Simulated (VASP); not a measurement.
Here is the system:

```
CELL_PARAMETERS angstrom
      2.14283    -3.71148     0.00000
      2.14283     3.71148     0.00000
      0.00000     0.00000     7.06410
ATOMIC_POSITIONS crystal
  Cd 0.00000 0.00000 0.00000
  I  0.33333 0.66667 0.24294
  I  0.66667 0.33333 0.75706
```

These are r2SCAN meta-GGA, VASP's PBE PAW potentials (set 64) (plane waves; VASP) values and carry that method's errors. Numerical set-up: 400 eV cut-off, 7×7×4 Γ-centred mesh, tetrahedra with Blöchl corrections, potentials Cd I.

Unless said otherwise, spin-orbit coupling is left out, though it shifts the bands of the heavy elements here.

### Question
Estimate the energy per atom (σ→0), band gap (over mesh and band path) with the smallest direct gap where there is one.

### Answer

```json
{
 "band gap (over mesh and band path)": "2.82 eV",
 "smallest direct gap (over mesh and band path)": "3.11 eV",
 "energy per atom (σ→0)": "-23.788 eV/atom"
}
```

The compound is CdI2 in the 1T layered structure. It was relaxed first, which changed the volume by +5 %.
